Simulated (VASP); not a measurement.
Calculation: LDA (Ceperley-Alder, Perdew-Zunger), VASP's LDA PAW potentials (set 64) (plane waves; VASP 6.6.1).

VASP input:

**INCAR**
```
# general
SYSTEM  = Te2Rh
PREC    = Accurate
ENCUT   = 400
LREAL   = F
LASPH   = T   # aspherical one-centre terms

# electronic loop
EDIFF   = 1E-7
NELM    = 100   # most electronic steps
ALGO    = Normal
LMAXMIX = 4   # l cut-off of mixed one-centre charges

# smearing
ISMEAR  = -5

# ions
ISIF    = 2

# output
LWAVE   = F
LCHARG  = T
LORBIT  = 11   # lm-projected
NEDOS   = 601

# other
LEFG    = T
```

KPOINTS:
```
Automatic mesh
0
G
 10 10 7
```

POSCAR:
```
Te2Rh
3.8869690
  1.0000000371   0.0000000000   0.0000000000
 -0.5000000186   0.8660253689   0.0000000000
  0.0000000000   0.0000000000   1.3428223736
Te Rh
2 1
Direct
  0.3333330000   0.6666670000   0.2586779138
  0.6666670000   0.3333330000   0.7413220862
  0.0000000000   0.0000000000   0.0000000000
```

POTCAR, in this order: Te Rh_pv (LDA.64 set). Program: vasp_std.

Output of the run:

### OUTCAR
```
 ion  position               nearest neighbor table
   1  0.333  0.667  0.259-   3 2.62   3 2.62   3 2.62   2 3.37   2 3.37   2 3.37   2 3.51   2 3.51
                             2 3.51
   2  0.667  0.333  0.741-   3 2.62   3 2.62   3 2.62   1 3.37   1 3.37   1 3.37   1 3.51   1 3.51
                             1 3.51
   3  0.000  0.000  0.000-   1 2.62   2 2.62   1 2.62   2 2.62   2 2.62   1 2.62
  LATTYP: Found a hexagonal cell.
 ALAT       =     3.8869691442
 C/A-ratio  =     1.3428223238
 Subroutine PRICEL returns:
 Original cell was already a primitive cell.
 Subroutine GETGRP returns: Found 12 space group operations
The static configuration has the point symmetry D_3d.
The dynamic configuration has the point symmetry D_3d.
 Subroutine INISYM returns: Found 12 space group operations
 Subroutine IBZKPT returns following result:
 Found     80 irreducible k-points:

 Following reciprocal coordinates:
            Coordinates               Weight
  0.000000  0.000000  0.000000      1.000000
  0.100000  0.000000  0.000000      6.000000
  0.200000  0.000000  0.000000      6.000000
  0.300000 -0.000000  0.000000      6.000000
  0.400000 -0.000000  0.000000      6.000000
  0.500000  0.000000  0.000000      3.000000
  0.100000  0.100000  0.000000      6.000000
  0.200000  0.100000  0.000000     12.000000
  0.300000  0.100000  0.000000     12.000000
  0.400000  0.100000  0.000000     12.000000
  0.200000  0.200000  0.000000      6.000000
  0.300000  0.200000  0.000000     12.000000
  0.400000  0.200000  0.000000      6.000000
  0.300000  0.300000  0.000000      6.000000
  0.000000  0.000000  0.142857      2.000000
  0.100000  0.000000  0.142857      6.000000
  0.000000  0.100000  0.142857      6.000000
  0.200000  0.000000  0.142857      6.000000
  0.000000  0.200000  0.142857      6.000000
  0.300000 -0.000000  0.142857      6.000000
  0.000000  0.300000  0.142857      6.000000
  0.400000 -0.000000  0.142857      6.000000
  0.000000  0.400000  0.142857      6.000000
  0.500000  0.000000  0.142857      6.000000
  0.100000  0.100000  0.142857     12.000000
  0.200000  0.100000  0.142857     12.000000
 -0.100000  0.300000  0.142857     12.000000
  0.300000  0.100000  0.142857     12.000000
 -0.100000  0.400000  0.142857     12.000000
  0.400000  0.100000  0.142857     12.000000
 -0.100000  0.500000  0.142857     12.000000
  0.200000  0.200000  0.142857     12.000000
  0.300000  0.200000  0.142857     12.000000
 -0.200000  0.500000  0.142857     12.000000
  0.400000  0.200000  0.142857     12.000000
  0.300000  0.300000  0.142857     12.000000
  0.000000  0.000000  0.285714      2.000000
  0.100000  0.000000  0.285714      6.000000
  0.000000  0.100000  0.285714      6.000000
  0.200000  0.000000  0.285714      6.000000
   k-points           NKPTS =     80   k-points in BZ     NKDIM =     80   number of bands    NBANDS=     17
   number of dos      NEDOS =    601   number of ions     NIONS =      3
   total plane-waves  NPLWV =  28224
   dimension x,y,z NGX =    28 NGY =   28 NGZ =   36
   dimension x,y,z NGXF=    56 NGYF=   56 NGZF=   72
   ions per type =               2   1
   PREC   = accura    normal or accurate (medium, high low for compatibility)
   ISTART =      0    job   : 0-new  1-cont  2-samecut
   ICHARG =      2    charge: 1-file 2-atom 10-const
   ISPIN  =      1    spin polarized calculation?
   LNONCOLLINEAR =      F non collinear calculations
   LSORBIT =      F    spin-orbit coupling
   INIWAV =      1    electr: 0-lowe 1-rand  2-diag
   ENCUT  =  400.0 eV  29.40 Ry    5.42 a.u.   6.34  6.34  8.51*2*pi/ulx,y,z
   NELM   =    100;   NELMIN=  2; NELMDL= -5     # of ELM steps
...
```

**OSZICAR**
```
       N       E                     dE             d eps       ncg     rms          rms(c)
DAV:   1     0.131821501204E+03    0.13182E+03   -0.12525E+04  3360   0.113E+03
DAV:   2    -0.132503119103E+02   -0.14507E+03   -0.14326E+03  3464   0.280E+02
DAV:   3    -0.177896123483E+02   -0.45393E+01   -0.44927E+01  3199   0.501E+01
DAV:   4    -0.178580593940E+02   -0.68447E-01   -0.68462E-01  3563   0.616E+00
DAV:   5    -0.178590269493E+02   -0.96756E-03   -0.96670E-03  3156   0.621E-01    0.124E+01
DAV:   6    -0.176368392015E+02    0.22219E+00   -0.39836E-01  2855   0.579E+00    0.636E+00
DAV:   7    -0.175989118093E+02    0.37927E-01   -0.51546E-01  2810   0.425E+00    0.190E+00
DAV:   8    -0.175641961521E+02    0.34716E-01   -0.24156E-01  2795   0.428E+00    0.103E+00
DAV:   9    -0.175639550456E+02    0.24111E-03   -0.83157E-03  2896   0.609E-01    0.674E-01
DAV:  10    -0.175632631488E+02    0.69190E-03   -0.43820E-03  2857   0.617E-01    0.187E-01
DAV:  11    -0.175631882239E+02    0.74925E-04   -0.46145E-04  3060   0.159E-01    0.775E-02
DAV:  12    -0.175631895661E+02   -0.13422E-05   -0.24477E-05  2838   0.370E-02    0.320E-02
DAV:  13    -0.175631876757E+02    0.18904E-05   -0.45713E-06  3055   0.147E-02    0.149E-02
DAV:  14    -0.175631879925E+02   -0.31678E-06   -0.12206E-06  2841   0.675E-03    0.381E-03
DAV:  15    -0.175631881742E+02   -0.18172E-06   -0.72891E-08  1419   0.189E-03    0.106E-03
DAV:  16    -0.175631882417E+02   -0.67497E-07   -0.93269E-09  1400   0.975E-04
   1 F= -.17563188E+02 E0= -.17563188E+02  d E =0.000000E+00
```

### OUTCAR
```
------------------------ aborting loop because EDIFF is reached ----------------------------------------
  FORCE on cell =-STRESS in cart. coord.  units (eV):
  Direction    XX          YY          ZZ          XY          YZ          ZX
  --------------------------------------------------------------------------------------
  Total       -0.0430512     -0.0430512      0.0450825      0.0000000     -0.0000000      0.0000000
  in kB       -1.0099814     -1.0099813      1.0576355      0.0000000     -0.0000000      0.0000000
  external PRESSURE =      -0.3207758 kB  Pullay stress =       0.0000000 kB
  volume of cell :       68.29
      direct lattice vectors                 reciprocal lattice vectors
     3.886969144  0.000000000  0.000000000     0.257269858  0.148534833  0.000000000
    -1.943484572  3.366213762  0.000000000     0.000000000  0.297069667  0.000000000
     0.000000000  0.000000000  5.219508939     0.000000000  0.000000000  0.191588905
  FREE ENERGIE OF THE ION-ELECTRON SYSTEM (eV)
  ---------------------------------------------------
  free  energy   TOTEN  =       -17.5631882417 eV

  energy  without entropy=      -17.5631882417  energy(sigma->0) =      -17.56318824

 total charge

# of ion       s       p       d       tot
------------------------------------------
    1        1.394   1.897   0.081   3.372
    2        1.394   1.897   0.081   3.372
    3        0.379   6.291   7.311  13.981
--------------------------------------------------
tot          3.166  10.085   7.474  20.725

 Electric field gradients after diagonalization (V/A^2)
 (convention: |V_zz| > |V_xx| > |V_yy|)
----------------------------------------------------------------------
 ion       V_xx      V_yy      V_zz     asymmetry (V_yy - V_xx)/ V_zz
----------------------------------------------------------------------
   1     -22.114   -22.113    44.227       0.000
   2     -22.114   -22.113    44.227       0.000
   3     -11.087   -11.083    22.169       0.000
```
(Selected blocks of OUTCAR.)

For a metal the tetrahedron method with Blöchl corrections gives inexact stress and forces.

The structure comes from a computed database's Te2Rh entry (P-3m1); how it stands against other phases isn't given here. It was relaxed first, which changed the volume by -8 %. The electron count is odd and the run is not spin-polarised, which forces a metal.
